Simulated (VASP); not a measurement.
# LaCuP (P3m1) in VASP: single point with r2SCAN

Aim: the single point of LaCuP with r2SCAN.

Everything below comes from runs of VASP 6.6.1. Logs are shortened: lines on timing, memory, paths and dates and some standing lists are left out, and cuts for length are marked.

**1. Starting point**

The structure is trigonal, space group P3m1 (No. 156). Conventional cell: a = 4.154 Å, b = 4.154 Å, c = 6.735 Å, α = 90.00°, β = 90.00°, γ = 120.00°. P (site symmetry 3m) has 1 Cu at 2.73 Å and 3 La at 2.84 Å as nearest neighbours. Cu (site symmetry 3m) has 1 P at 2.73 Å as nearest neighbours. Around La (site symmetry 3m) lie 3 P at 2.84 Å.

The cell was built by a generator and needn't be a form met in nature.

**2. Single point, r2SCAN**

Input file POSCAR:

```
LaCuP
1.0
    2.0767890000      3.5971040000      0.0000000000
   -2.0767890000      3.5971040000      0.0000000000
    0.0000000000      0.0000000000      6.7349420000
P Cu La
1 1 1
Direct
    0.3333000000      0.3334000000      0.2260000000
    0.3333000000      0.3334000000      0.6310000000
    0.0000000000      0.0000000000      0.0000000000
```

Input file INCAR.step1:

```
SYSTEM = LaCuP
  ALGO = Normal
  EDIFF = 1E-4
  ENCUT = 520
  GGA = PE
  ISMEAR = -5
  LASPH = .TRUE.
  LCHARG = .FALSE.
  LMAXMIX = 6
  LREAL = .FALSE.
  LWAVE = .TRUE.
  NELM = 60
  PREC = Accurate
  SIGMA = 0.1
```

Input file INCAR.step2:

```
SYSTEM = LaCuP
  ALGO = Normal
  EDIFF = 1E-7
  ENCUT = 520
  ISIF = 2
  ISMEAR = -5
  ISTART = 1
  LASPH = .TRUE.
  LCHARG = .FALSE.
  LMAXMIX = 6
  LMIXTAU = .TRUE.
  LORBIT = 11
  LREAL = .FALSE.
  LWAVE = .FALSE.
  METAGGA = R2SCAN
  NELM = 60
  PREC = Accurate
  SIGMA = 0.1
```

Input file KPOINTS:

```
k-points
0
G
  7 7 4
  0 0 0
```

Potentials or basis: VASP PAW PBE potentials, release 64 (P, Cu, La).

Started as:

```bash
cat potpaw_PBE.64/P/POTCAR potpaw_PBE.64/Cu/POTCAR potpaw_PBE.64/La/POTCAR > POTCAR
cp INCAR.step1 INCAR
mpirun -np 1 vasp_std > vasp.out
cp INCAR.step2 INCAR
mpirun -np 1 vasp_std > vasp.out
```

OUTCAR:

```text
SYSTEM = LaCuP
   EDIFF = 1E-7
   ENCUT = 520
   ISIF = 2
   ISMEAR = -5
   ISTART = 1
   LASPH = .TRUE.
   LORBIT = 11
   LREAL = .FALSE.
   METAGGA = R2SCAN
   NELM = 60
   PREC = Accurate

 ion  position               nearest neighbor table
   1  0.333  0.333  0.226-   2 2.73   3 2.84   3 2.84   3 2.84
   2  0.333  0.333  0.631-   1 2.73
   3  0.000  0.000  0.000-   1 2.84   1 2.84   1 2.84

  LATTYP: Found a hexagonal cell.
 ALAT       =     4.1535779441
 C/A-ratio  =     1.6214796233

  Lattice vectors:

 A1 = (   2.0767890000,  -3.5971040000,   0.0000000000)
 A2 = (   2.0767890000,   3.5971040000,   0.0000000000)
 A3 = (   0.0000000000,   0.0000000000,   6.7349420000)

Analysis of symmetry for initial positions (statically):
=====================================================================
 Subroutine PRICEL returns:
 Original cell was already a primitive cell.

 Routine SETGRP: Setting up the symmetry group for a
 hexagonal supercell.

 Subroutine GETGRP returns: Found  2 space group operations
 (whereof  2 operations were pure point group operations)
 out of a pool of 24 trial point group operations.

The static configuration has the point symmetry C_1h.

Analysis of symmetry for dynamics (positions and initial velocities):
=====================================================================
 Subroutine PRICEL returns:
 Original cell was already a primitive cell.

 Routine SETGRP: Setting up the symmetry group for a
 hexagonal supercell.

 Subroutine GETGRP returns: Found  2 space group operations
 (whereof  2 operations were pure point group operations)
 out of a pool of 24 trial point group operations.

The dynamic configuration has the point symmetry C_1h.

 Subroutine INISYM returns: Found  2 space group operations
 (whereof  2 operations are pure point group operations),
 and found     1 'primitive' translations

----------------------------------------------------------------------------------------

                                     Primitive cell

  volume of cell :     100.6258

  direct lattice vectors                    reciprocal lattice vectors
     2.076789000  3.597104000  0.000000000     0.240756283  0.139000707  0.000000000
    -2.076789000  3.597104000  0.000000000    -0.240756283  0.139000707  0.000000000
     0.000000000  0.000000000  6.734942000     0.000000000  0.000000000  0.148479378

  length of vectors
     4.153577944  4.153577944  6.734942000     0.278001411  0.278001411  0.148479378

  position of ions in fractional coordinates (direct lattice)
     0.333300000  0.333400000  0.226000000
     0.333300000  0.333400000  0.631000000
     0.000000000  0.000000000  0.000000000

  ion indices of the primitive-cell ions
   primitive index   ion index
                 1           1
                 2           2
                 3           3

----------------------------------------------------------------------------------------

 KPOINTS: k-points

Automatic generation of k-mesh.
 Grid dimensions read from file:
 generate k-points for:    7    7    4

 Generating k-lattice:

  Cartesian coordinates                     Fractional coordinates (reciprocal lattice)
     0.034393755  0.019857244  0.000000000     0.142857143  0.000000000  0.000000000
    -0.034393755  0.019857244  0.000000000     0.000000000  0.142857143  0.000000000
     0.000000000  0.000000000  0.037119845     0.000000000  0.000000000  0.250000000

  Length of vectors
     0.039714487  0.039714487  0.037119845

  Shift w.r.t. Gamma in fractional coordinates (k-lattice)
     0.000000000  0.000000000  0.000000000

 TETIRR: Found    584 inequivalent tetrahedra from     1176

 Subroutine IBZKPT returns following result:
 ===========================================

 Found     60 irreducible k-points:

 Following reciprocal coordinates:
            Coordinates               Weight
  0.000000  0.000000  0.000000      1.000000
  0.142857 -0.000000  0.000000      4.000000
 -0.000000  0.142857  0.000000      2.000000
  0.285714  0.000000  0.000000      4.000000
  0.000000  0.285714  0.000000      2.000000
  0.428571 -0.000000  0.000000      4.000000
[... 16 lines left out ...]
  0.285714  0.285714  0.250000      4.000000
  0.000000  0.285714  0.250000      2.000000
 [... further k-points ...]
   k-points           NKPTS =     60   k-points in BZ     NKDIM =     60   number of bands    NBANDS=     17
   number of dos      NEDOS =    301   number of ions     NIONS =      3
   total plane-waves  NPLWV =  51200
   dimension x,y,z NGX =    32 NGY =   32 NGZ =   50
   dimension x,y,z NGXF=    64 NGYF=   64 NGZF=  100
   ions per type =               1   1   1
   NGX,Y,Z   is equivalent  to a cutoff of  12.81, 12.81, 12.34 a.u.
   NGXF,Y,Z  is equivalent  to a cutoff of  25.62, 25.62, 24.68 a.u.
 SYSTEM =  LaCuP
   PREC   = accura    normal or accurate (medium, high low for compatibility)
   ISTART =      1    job   : 0-new  1-cont  2-samecut
   ICHARG =      0    charge: 1-file 2-atom 10-const
   ISPIN  =      1    spin polarized calculation?
   LNONCOLLINEAR =      F non collinear calculations
   LSORBIT =      F    spin-orbit coupling
   LASPH  =      T    aspherical Exc in radial PAW
   ENCUT  =  520.0 eV  38.22 Ry    6.18 a.u.   7.72  7.72 12.52*2*pi/ulx,y,z
   NELM   =     60;   NELMIN=  2; NELMDL=  0     # of ELM steps
   EDIFF  = 0.1E-06   stopping-criterion for ELM
   LREAL  =      F    real-space projection
   EDIFFG = 0.1E-05   stopping-criterion for IOM
   NSW    =      0    number of steps for IOM
   IBRION =     -1    ionic relax: 0-MD 1-quasi-New 2-CG
   NFREE  =      0    steps in history (QN), initial steepest desc. (CG)
   ISIF   =      2    stress and relaxation
   ISYM   =      2    0-nonsym 1-usesym 2-fastsym
   POTIM  = 0.5000    time-step for ionic-motion
   TEBEG  =    0.0;   TEEND  =   0.0 temperature during run
   PSTRESS=    0.0 pullay stress
   NELECT =      27.0000    total number of electrons
   NUPDOWN=      -1.0000    fix difference up-down
   EMIN   =  10.00;   EMAX   =-10.00  energy-range for DOS
   EFERMI =   0.00;   METHOD = LEGACY
   ISMEAR =    -5;   SIGMA  =   0.10  broadening in eV -4-tet -1-fermi 0-gaus
   EFERMI_NEDOS =   21; number of points for ismear=-14 and -15
   IALGO  =     38    algorithm
   IMIX   =      4    mixing-type and parameters
     AMIX     =   0.40;   BMIX     =  1.00
     AMIX_MAG =   1.60;   BMIX_MAG =  1.00
  volume/ion in A,a.u.               =      33.54       226.35
  Fermi-wavevector in a.u.,A,eV,Ry     =   1.055909  1.995378 15.169721  1.114943
  Thomas-Fermi vector in A             =   2.191125
   LORBIT       =     11    0 simple, 1 ext, 2 COOP (PROOUT), +10 PAW based schemes
   METAGGA = R2SCAN    functional components
   LHFCALC =     F    Hartree Fock is set to
   AEXX    =    0.0000 exact exchange contribution
   IVDW    =     0    specifies the selected vdW correction
   LEPSILON=     F    determine dielectric tensor
   LRPA    =     F    only Hartree local field effects (RPA)
 non-spin polarized calculation
 Fermi weights with tetrahedron method with Bloechl corrections
  energy-cutoff  :      520.00
  volume of cell :      100.63
 maximum number of plane-waves:      2731
   NGX = 15   NGY = 15   NGZ = 25

 number of electron      27.0000010 magnetization

 Free energy of the ion-electron system (eV)
  ---------------------------------------------------
  ext. energy  EPLUGINS =         0.00000000
  ---------------------------------------------------
  free energy    TOTEN  =       -49.16130863 eV

  energy without entropy =      -49.16130863  energy(sigma->0) =      -49.16130863

 E-fermi :   2.8600     XC(G=0):  -8.7194

 val. band max:        2.7920049100   @ k =   0.4286  -0.0000   0.2500
 cond. band min:       2.8625436501   @ k =   0.2857   0.2857   0.2500
 fundamental gap:      0.0705387401
 Fermi energy:         2.8600402293

 k-point     1 :       0.0000    0.0000    0.0000
  band No.  band energies     occupation
      1     -30.3806      2.00000
      2     -13.8004      2.00000
      3     -13.4767      2.00000
      4     -13.4765      2.00000
      5      -5.9956      2.00000
      6       0.4394      2.00000
[... 9 lines left out ...]
     16       5.7315      0.00000
     17       5.7318      0.00000

 k-point     2 :       0.1429   -0.0000    0.0000
  band No.  band energies     occupation
      1     -30.3721      2.00000
      2     -13.7847      2.00000
      3     -13.5832      2.00000
      4     -13.5000      2.00000
      5      -5.9058      2.00000
      6       0.5371      2.00000
[... 9 lines left out ...]
     16       5.7134      0.00000
     17       5.7303      0.00000

 k-point     3 :      -0.0000    0.1429    0.0000
  band No.  band energies     occupation
      1     -30.3721      2.00000
      2     -13.7847      2.00000
      3     -13.5833      2.00000
      4     -13.4999      2.00000
      5      -5.9058      2.00000
      6       0.5371      2.00000
[... 9 lines left out ...]
     16       5.7134      0.00000
     17       5.7304      0.00000

 k-point     4 :       0.2857    0.0000    0.0000
  band No.  band energies     occupation
      1     -30.3529      2.00000
      2     -13.8686      2.00000
      3     -13.6891      2.00000
      4     -13.5518      2.00000
      5      -5.7360      2.00000
      6       0.6111      2.00000
[... 9 lines left out ...]
     16       5.3825      0.00000
     17       5.7695      0.00000
[... 343 lines left out ...]
      1     -30.3529      2.00000
      2     -13.8685      2.00000
      3     -13.6899      2.00000
      4     -13.5518      2.00000
      5      -5.7251      2.00000
      6       0.2535      2.00000
[... 9 lines left out ...]
     16       5.3279      0.00000
     17       5.7360      0.00000

 k-point    23 :       0.2857    0.2857    0.2500
  band No.  band energies     occupation
      1     -30.3529      2.00000
      2     -13.8685      2.00000
      3     -13.6899      2.00000
      4     -13.5518      2.00000
      5      -5.7265      2.00000
      6       0.4312      2.00000
[... 9 lines left out ...]
     16       5.3207      0.00000
     17       5.7487      0.00000

 k-point    24 :       0.0000    0.2857    0.2500
  band No.  band energies     occupation
      1     -30.3529      2.00000
      2     -13.8686      2.00000
      3     -13.6900      2.00000
      4     -13.5517      2.00000
      5      -5.7251      2.00000
      6       0.2535      2.00000
[... 9 lines left out ...]
     16       5.3277      0.00000
     17       5.7515      0.00000

 [... further k-points ...]

------------------------ aborting loop because EDIFF is reached ----------------------------------------

  FORCE on cell =-STRESS in cart. coord.  units (eV):
  Direction    XX          YY          ZZ          XY          YZ          ZX
  --------------------------------------------------------------------------------------
  -------------------------------------------------------------------------------------
  Total        0.3746619      0.3803677     -7.3199438      0.0049414     -0.0007087      0.0012275
  in kB        5.9654183      6.0562674   -116.5491485      0.0786778     -0.0112836      0.0195440
  external PRESSURE =     -34.8424876 kB  Pullay stress =       0.0000000 kB

 VOLUME and BASIS-vectors are now :
 -----------------------------------------------------------------------------
  energy-cutoff  :      520.00
  volume of cell :      100.63
      direct lattice vectors                 reciprocal lattice vectors
     2.076789000  3.597104000  0.000000000     0.240756283  0.139000707  0.000000000
    -2.076789000  3.597104000  0.000000000    -0.240756283  0.139000707  0.000000000
     0.000000000  0.000000000  6.734942000     0.000000000  0.000000000  0.148479378

 POSITION                                       TOTAL-FORCE (eV/Angst)
 -----------------------------------------------------------------------------------
     -0.00021      2.39819      1.52210         0.000592     -0.000342      0.387044
     -0.00021      2.39819      4.24975         0.000028     -0.000016     -0.749644
      0.00000      0.00000      0.00000        -0.000620      0.000358      0.362599
 -----------------------------------------------------------------------------------
    total drift:                                0.000073     -0.000049     -0.013482

  FREE ENERGIE OF THE ION-ELECTRON SYSTEM (eV)
  ---------------------------------------------------
  free  energy   TOTEN  =       -49.1613086344 eV

  energy  without entropy=      -49.1613086344  energy(sigma->0) =      -49.16130863

 total charge

# of ion       s       p       d       f       tot
--------------------------------------------------
    1        1.049   1.450   0.000   0.000   2.499
    2        0.444   0.076   9.270   0.000   9.790
    3        2.010   5.640   0.735   0.121   8.506
--------------------------------------------------
tot          3.503   7.166  10.005   0.121  20.795
```

Run time: 10 min. Hardware: 1 thread of Intel Xeon Platinum 8488C (Sapphire Rapids), shared host; peak memory 0.34 GiB.

Results:

```yaml
Free_energy: -49.1613 eV
Pressure: -3.5 GPa
Largest_force: 0.750 eV/Å
Band_gap_on_the_k_mesh: none (metal or under the smearing width)
Valence_electrons_inside_the_program's_atomic_spheres: P 2.50; Cu 9.79; La 8.51
```

Forces in eV/Å, atoms in the order of the input:
```
P    0.001  0.000  0.387
Cu   0.000  0.000 -0.750
La  -0.001  0.000  0.363
```

Stress tensor (GPa, compression positive):
```
  0.60   0.01   0.00
  0.01   0.61   0.00
  0.00   0.00 -11.65
```

Caveat: the PAW data sets were made with another functional, which shifts forces and pressure a little; tetrahedron occupations give inexact forces and stress in metals. Spin-orbit coupling is left out, which matters for the levels of La.
